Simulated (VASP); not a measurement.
Here is the system:

```yaml
crystal:
  lattice:
    - [0.00000, 2.29540, 2.29540]
    - [2.29540, 0.00000, 2.29540]
    - [2.29540, 2.29540, 0.00000]
  atoms:
    - { symbol: Li, position: [0.25000, 0.25000, 0.25000] }
    - { symbol: Li, position: [0.75000, 0.75000, 0.75000] }
    - { symbol: O, position: [0.00000, 0.00000, 0.00000] }
```

These are PBEsol GGA, VASP's PBE PAW potentials (set 64) (plane waves; VASP 6.6.1) values and carry that method's errors. Numerical set-up: 600 eV cut-off, 8×8×8 Γ-centred mesh, Gaussian smearing of 0.050 eV, potentials Li_sv O.

Each relaxation starts from this cell; other phases were not tried.

### Question
The cell is relaxed at 10 GPa. What happens?

### Answer
The volume per atom goes from 8.06 to 7.27 Å³ (-9.9 %), and the conventional cubic cell (the input is the primitive one) becomes a = 4.4341 Å, b = 4.4341 Å, c = 4.4341 Å, α = 90.00°, β = 90.00°, γ = 90.00°, space group Fm-3m. The gap on the mesh goes from 4.85 to 5.04 eV.

### Question
The cell is relaxed at 30 GPa. What happens?

### Answer
The volume per atom goes from 8.06 to 6.39 Å³ (-20.8 %), and the conventional cubic cell becomes a = 4.2473 Å, b = 4.2473 Å, c = 4.2473 Å, α = 90.00°, β = 90.00°, γ = 90.00°, space group Fm-3m. The gap on the mesh goes from 4.85 to 5.25 eV.

Failed runs are left out, and for metals the shear rows, which the mesh's noise covers.

The compound is Li2O in the antifluorite structure.
